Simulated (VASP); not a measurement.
VASP runs on Ir (fcc) share one base input (PBE GGA, plane waves, VASP's PBE PAW potentials (set 64)) and change the settings named in each case.

**POSCAR**
```
Ir
1
    0.0000000000     1.9130300000     1.9006810000
    1.8644190000     0.0000000000     1.9006810000
    1.8644190000     1.9130300000     0.0000000000
Ir
1
Direct
  0.0000000000   0.0000000000   0.0000000000
```

KPOINTS:
```
Automatic mesh
0
Gamma
15 15 15
0 0 0
```

**INCAR**
```
! general
SYSTEM  = Ir
PREC    = Accurate
ENCUT   = 400
LREAL   = .FALSE.
LASPH   = .TRUE.

! electronic loop
EDIFF   = 1E-6
NELM    = 100
ALGO    = Normal
LMAXMIX = 6

! smearing
ISMEAR  = 1
SIGMA   = 0.1

! functional
GGA     = PE

! ions
ISIF    = 2

! output
LWAVE   = .FALSE.
LCHARG  = .FALSE.
```

POTCAR, in this order: Ir (PBE.64 set). Program: vasp_std.

```csv
change,E(σ→0) (eV/atom),−TS (eV)
base run,-8.7691,-0.0003
"ISMEAR = 0, NELECT = 8.5, SIGMA = 0.05",-14.1060,-0.0022
"ISMEAR = 0, NELECT = 8.9, SIGMA = 0.05",(withheld),-0.0006
"ISMEAR = 0, NELECT = 8.98, SIGMA = 0.05",-8.9936,-0.0011
"ISMEAR = 0, NELECT = 9.02, SIGMA = 0.05",-8.5439,-0.0016
"ISMEAR = 0, NELECT = 9.1, SIGMA = 0.05",(withheld),-0.0016
"ISMEAR = 0, NELECT = 9.5, SIGMA = 0.05",-2.9777,-0.0011
```

Q: Fill in the missing entries.

A: 
- ISMEAR = 0, NELECT = 8.9, SIGMA = 0.05, E(σ→0) (eV/atom): -9.8835
- ISMEAR = 0, NELECT = 9.1, SIGMA = 0.05, E(σ→0) (eV/atom): -7.6384

Charged cells carry a uniform compensating background. Their total energies depend on the arbitrary zero of the potential, so differences between charges are not ionisation energies or electron affinities. The small changes in −TS between neighbouring charges can be scatter from the k-mesh. Unless said otherwise, spin-orbit coupling is left out, though it shifts the bands of the heavy elements here.

Left out are runs that ran out of time, are held back, or changed the cell or the kind of run, fixed moments of cells without a moment, rows past the twelfth, gaps on odd meshes, pressures of charged cells and columns that move by less than the noise.

The compound is Ir in the fcc structure. The cell was not relaxed at this level, it is distorted from the ideal structure.
